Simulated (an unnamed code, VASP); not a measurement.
**Cross-check of SnTe between VASP and the unnamed code**

Aim: how closely do two programs agree when they are given the same cell, functional and k mesh? The cell is taken from a series of runs on this material, whose earlier steps may have relaxed, scaled, displaced or heated it; both programs get it as it stands.

Calculated with the unnamed code; plane waves, with VASP 6.6.1 beside it; PBE.

### 1. The starting structure

The cell holds 8 atoms: 4 Sn and 4 Te. Its edges and angles: a = 4.700 Å, b = 4.545 Å, c = 41.600 Å, α = 90.0°, β = 90.0°, γ = 90.0°. Vacuum lies along c.

### 2. The unnamed code: G0W0 gap, PBE

The unnamed code runs on its PAW soft_1 files.

Quasiparticle shifts depend on high empty states and on the cores, so they are the hardest test of two PAW sets.

input.yaml

```yaml
crystal:
  lattice:
    - [4.6996032096, 0.0, 0.0]
    - [0.0, 4.544719793, 0.0]
    - [0.0, 0.0, 41.6]
  atoms:
    - { symbol: Sn, position: [0.0794067284, 0.25, 0.3905027063] }
    - { symbol: Sn, position: [0.5813456068, 0.75, 0.4603945484] }
    - { symbol: Te, position: [0.5175061868, 0.75, 0.3897058826] }
    - { symbol: Te, position: [0.0158126123, 0.25, 0.4604911314] }
    - { symbol: Sn, position: [0.9205932716, 0.75, 0.6094972937] }
    - { symbol: Sn, position: [0.4186543932, 0.25, 0.5396054516] }
    - { symbol: Te, position: [0.4824938132, 0.25, 0.6102941174] }
    - { symbol: Te, position: [0.9841873877, 0.75, 0.5395088686] }
  periodic: [true, true, false]
kpoints:
  mp_grid: { grid: [4, 4, 1] }
hamiltonian:
  xc: pbe
  pseudopotentials: { kind: paw, paw: { folder: soft_1 } }
scf:
  occupations: { method: fixed }
gw:
  n_empty_bands: 472
  ecut_chi: 38
  qp_bands: [v2, c2]
  qp_kpoints: band_edges
  screening: { model: contour_deformation }
```

The run is started by

```console
dft run input.yaml --threads 3 --pin off --max-ram 92160MiB --backend cuda --events-out ev --progress --plain --runs-dir out --devices 1 --max-vram 13GiB
```

Numbers of over 12 decimals in the logs are rounded to 6 here.

Log:

```text
GPUs: using 1 of 1 available (devices: 1).
Engine: dft, x86_64-unknown-linux-gnu
Pseudopotentials: kind: paw
Pseudopotential: Sn, paw, valence charge 14, recommended cutoff 420 eV (normal), soft_1/Sn.paw
Pseudopotential: Te, paw, valence charge 16, recommended cutoff 420 eV (normal), soft_1/Te.paw
Functional definition: PBE
  parameter kappa = 0.804
  parameter beta = 0.066725
  exchange = pbe_x(kappa = kappa, mu = beta*pi^2/3)
  correlation = pbe_c(beta = beta)
device memory: the entry about to start is reckoned to put 5.7 GiB on a device that reports 54.1 GiB free (of which the cap on the GPU budget leaves the run 13.0 GiB)
GPU FFT provider: cuFFT
GPU libraries: cuBLAS 13.8.2, cuFFT 12.4.0, cuSOLVER 12.3.4
Crystal: 8 atoms, lattice volume = 888.509 Å³
Basis set: ecut = 420 eV, 17335 PW (Γ)
Bands: 72, of which v1, the nominal top of the filled ones, is band 60 counted from 1 (59 counted from 0)
Symmetry: 4 space group operations
Space group: P21/m (ITA 11), of the structure as read, at distance tolerance 9.6e-5 Å
k-points: 9 of 16
Non-local potential: Sn, projectors of the file, l = 0: 2, l = 1: 2, l = 2: 2, l = 3: 1
Non-local potential: Te, projectors of the file, l = 0: 2, l = 1: 2, l = 2: 2, l = 3: 1
PAW form: soft (Blöchl's): semilocal exchange-correlation on the pseudo side does not see the compensation charge
PAW one-centre angular grid: Sn, 590 points (default); XC on 64 Gauss nodes
PAW one-centre angular grid: Te, 590 points (default); XC on 64 Gauss nodes
Initial density: superposition of atomic densities (neutral atoms: chi_scale 0, normalization atom)
Initial wavefunctions: pseudopotential atomic-orbital guess
GPU buffer pool allocated for 294912 grid points (all kernels)
GPU transforms: local potential and band sums: pruned to the plane-wave sphere, on 32×32×288
Functional: x = pbe(κ = 0.804, μ = 0.219515), c = pbe(β = 0.066725)
iter 1 solved again at ethr=1.19e-3 eV; its pass at ethr=3.10e-3 eV (dr2=1.43e0 eV) is discarded
SCF iter   1: F=—  HF=-52019.637162 eV  |F-HF|=—  |Δ(HF+E_count)|=         —  Δρ=8.88e-3  dr2=1.43e0  ethr=1.19e-3  ⟨swp⟩=2.0  Hψ=3375  notcnv=0  defer=82
preconditioner: auto → Resta (q_TF=auto, 1.954 Å⁻¹)  ε∞=2.0  [insulator: Δε(μ)=1.384 eV  Ē_g=7.786 eV  n_scr=120 (ndim 8)  ℏωp=7.9 eV  f_vac=0.673  ε∞_Penn≈2.0  vacuum switching on, ρ_ref=4.4e-3 e/Å³]
SCF iter   2: F=—  HF=-52019.332951 eV  |F-HF|=—  |Δ(HF+E_count)|=   3.04e-1  Δρ=4.21e-3  dr2=2.00e-1  ethr=1.19e-3  ⟨swp⟩=3.4  Hψ=925  notcnv=0  defer=90
SCF iter   3: F=—  HF=-52019.357736 eV  |F-HF|=—  |Δ(HF+E_count)|=   2.48e-2  Δρ=2.26e-3  dr2=3.89e-1  ethr=1.66e-4  ⟨swp⟩=4.8  Hψ=1346  notcnv=0  defer=89
SCF iter   4: F=—  HF=-52019.331090 eV  |F-HF|=—  |Δ(HF+E_count)|=   2.66e-2  Δρ=1.40e-3  dr2=7.38e-2  ethr=1.66e-4  ⟨swp⟩=4.8  Hψ=806  notcnv=0  defer=90
SCF iter   5: F=—  HF=-52019.328163 eV  |F-HF|=—  |Δ(HF+E_count)|=   2.93e-3  Δρ=4.55e-4  dr2=5.71e-3  ethr=6.15e-5  ⟨swp⟩=3.2  Hψ=802  notcnv=0  defer=89
SCF iter   6: F=—  HF=-52019.328217 eV  |F-HF|=—  |Δ(HF+E_count)|=   5.34e-5  Δρ=1.06e-4  dr2=1.34e-4  ethr=4.76e-6  ⟨swp⟩=3.2  Hψ=911  notcnv=0  defer=90
SCF iter   7: F=—  HF=-52019.328291 eV  |F-HF|=—  |Δ(HF+E_count)|=   7.39e-5  Δρ=4.28e-5  dr2=1.41e-5  ethr=1.12e-7  ⟨swp⟩=3.4  Hψ=1444  notcnv=0  defer=88
SCF iter   8: F=—  HF=-52019.328292 eV  |F-HF|=—  |Δ(HF+E_count)|=   1.72e-6  Δρ=9.93e-6  dr2=2.16e-6  ethr=1.17e-8  ⟨swp⟩=3.8  Hψ=1549  notcnv=0  defer=89
SCF iter   9: F=—  HF=-52019.328292 eV  |F-HF|=—  |Δ(HF+E_count)|=   3.14e-7  Δρ=4.30e-6  dr2=1.44e-7  ethr=1.80e-9  ⟨swp⟩=3.9  Hψ=1309  notcnv=0  defer=89
SCF iter  10: F=-52019.328292 eV  HF=-52019.328292 eV  |F-HF|=9.33e-9  |Δ(HF+E_count)|=   7.26e-9  Δρ=8.00e-7  dr2=1.43e-8  ethr=8.33e-11  ⟨swp⟩=23.0  Hψ=4193  notcnv=0
SCF 1 converged in 10 iterations: F = -52019.328292 eV  dr2 = 1.43e-8
  greatest PAW one-centre occupation: 0.998 electrons in one spin orbital (limit 2), on the Te atom at site 7 (counted from 0), in its partial waves of l = 2
device memory: the entry about to start is reckoned to put 6.6 GiB (of the 6.8 GiB reckoned in all, the device holds 0.2 GiB already) on a device that reports 53.0 GiB free (of which the cap on the GPU budget leaves the run 12.8 GiB)
NSCF: frozen V_eff on 9 k-points
the band table was solved once the SCF had ended and its energy, with any forces and stress, was formed, with the checks that follow a solve (3575 applications of the Hamiltonian). They found nothing against the state; the energy, forces and stress were not computed again (output.eigenvalues in the input reference)
device memory: the entry about to start is reckoned to put 8.8 GiB on a device that reports 51.7 GiB free (of which the cap on the GPU budget leaves the run 13.0 GiB)
NSCF: frozen V_eff on 9 k-points
G₀W₀ screening: q 1/9
[... further progress lines ...]
SCF converged after 10 iterations
Free energy (F): -52019.328292 eV
Harris-Foulkes:  -52019.328292 eV  (|F-HF|=9.33e-9)
Internal energy: -52019.328292 eV  (E = F + TS)
E sigma→0 (E₀):  -52019.328292 eV
Fermi energy:    -4.582883 eV
--- Per-component energies (eV) ---
  E_band       = -3021.225950
  E_kinetic    = 1349.524643
  E_local      = -401787.952236  (includes V_loc(G=0)·N_el)
  E_nonlocal   = 844.126137
  E_hartree    = 200084.301459
  E_xc         = -989.248794
  E_vxc        = -722.359397  (∫ρ·V_xc dr)
  E_paw        = -36159.108687  (= ΣΔE_a)
  E_vpaw       = -2873.174689  (= ΣTr[D̂ρ^β])
  E_aug_tail   = 0.001536  (compensation charges beyond the density's cutoff)
  E_ewald      = 184639.027650
  E_smearing   = -0.000000  (= −TS)
  E_closure    = -0.000000  (closes the sum)
  Σ components = -52019.328292   (vs F -52019.328292, Δ=0.00e0)
--- Band table (eV; the first three rows and the last of 9) ---
  k-point 0: bands = [... 56 lower, -5.8955, -5.8001, -5.0857, -4.8022, -3.3144, -2.0366, -1.7518 (-1.7518°), -1.6745 (-1.6745°), ... 8 higher]
  k-point 1: bands = [... 56 lower, -5.4135, -5.2826, -4.9866, -4.9653, -3.2043, -2.7518, -2.4782, -2.2597, ... 8 higher]
  k-point 2: bands = [... 56 lower, -5.1071, -5.1071, -4.8255, -4.8255, -3.2754, -3.2754, -3.0521, -3.0521, ... 8 higher]
  k-point 8: bands = [... 56 lower, -6.0298, -6.0298, -5.7947, -5.7947, -1.8389, -1.8389, -1.7035, -1.7035, ... 8 higher]
  ° read free of the cell's end (the report's vacuum.weakly_bound_levels)
--- G₀W₀: contour deformation, 6 samples at zero and on the imaginary axis and 1 off it, 16 q-points, 472 empty bands' worth ---
  eigenvalues of the whole cell's RPA ε∞ on this k-mesh (on a slab, of 1 + 4πα/V) = 1.2735, 7.5570, 7.6054; static W/v taken at q = 0 is 0.288745
  gw.qp_kpoints: band_edges: 6 of 9 stored k-points solved, in 1 pass; an edge of the gap read off the rows below is read off those points alone
    valence top: of the k-points left out ik 7 came nearest to being solved in a further pass, in band 60 (counted from 1, as in the quasiparticle table): it holds the edge there only if its correction is more favourable than any solved in that band by at least 0.773 eV; those differ by 0.077 eV
    conduction bottom: of the k-points left out ik 7 came nearest to being solved in a further pass, in band 61 (counted from 1, as in the quasiparticle table): it holds the edge there only if its correction is more favourable than any solved in that band by at least 0.823 eV; those differ by 0.090 eV
    ik  band        ε_KS         Σx   Σc(E_QP)       V_xc       Z   E_QP_lin       E_QP  E_QP is
     0    59     -5.0857   -14.6779     1.4775   -13.1845  0.7128    -5.1017    -5.1017  root
     0    60     -4.8022   -15.1467     1.4821   -13.6830  0.7173    -4.7838    -4.7837  root
     0    61     -3.3144    -7.3146    -2.8764   -10.4167  0.7320    -3.0870    -3.0887  root
     0    62     -2.0366    -6.3421    -3.2261    -9.8415  0.7467    -1.7590    -1.7634  root
     1    59     -4.9866   -14.7550     1.3098   -13.4762  0.7141    -4.9557    -4.9556  root
     1    60     -4.9653   -14.5934     1.1312   -13.5051  0.7201    -4.9224    -4.9224  root
     1    61     -3.2043    -7.1870    -2.9675   -10.3959  0.7324    -2.9609    -2.9630  root
     1    62     -2.7518    -8.1725    -3.0689   -11.5936  0.7293    -2.3950    -2.3997  root
     2    59     -4.8255   -13.7062     0.8232   -12.9064  0.7181    -4.8022    -4.8022  root
     2    60     -4.8255   -13.7062     0.8232   -12.9064  0.7181    -4.8022    -4.8022  root
     2    61     -3.2754    -8.6849    -2.7487   -11.7447  0.7310    -2.9609    -2.9642  root
     2    62     -3.2754    -8.6849    -2.7487   -11.7447  0.7310    -2.9609    -2.9642  root
     3    59     -4.9474   -14.6483     1.1252   -13.5785  0.7181    -4.8920    -4.8918  root
     3    60     -4.7493   -14.6138     1.0514   -13.6446  0.7196    -4.6673    -4.6671  root
     3    61     -3.3308    -7.0926    -2.9405   -10.2559  0.7343    -3.1063    -3.1080  root
     3    62     -2.6489    -8.4404    -3.0401   -11.8546  0.7268    -2.2691    -2.2748  root
     4    59     -4.7717   -14.5286     1.1322   -13.4227  0.7172    -4.7454    -4.7454  root
     4    60     -4.6652   -14.8405     1.1351   -13.7613  0.7201    -4.6095    -4.6093  root
     4    61     -3.2861    -7.8421    -2.9787   -11.1340  0.7329    -2.9695    -2.9730  root
     4    62     -3.0373    -8.1277    -3.0240   -11.5063  0.7273    -2.6778    -2.6826  root
     6    59     -4.5996   -13.5647     0.5504   -13.1123  0.7221    -4.5019    -4.5016  root
     6    60     -4.5829   -13.2176     0.4074   -12.9056  0.7291    -4.4876    -4.4874  root
     6    61     -3.2928    -9.4406    -2.3765   -12.1098  0.7301    -2.9974    -3.0001  root
     6    62     -3.1970    -8.3090    -2.8592   -11.4985  0.7300    -2.8629    -2.8668  root
```

It took 36 s on 1 × NVIDIA H100 80GB HBM3 (shared by up to 6 runs) with 3 threads of AMD EPYC 7R13 (Zen 3), shared host; peak memory 3 GiB.

(Part 1 of 2 ends here.)

[Lines on the potential files, build, host, timing and source positions are cut from VASP's logs without a mark.]

[Logs are printed without paths, hosts, clocks, repeated set-up lines and the standing remarks that a program may print on its own settings, such as how far it seeks lower states.]

[Hosts, paths, dates, database ids (printed as entryN), source tags and the programs' standing remarks are cut or masked in the printed files.]

[VASP runs that did not converge can be left out without a line of their own.]
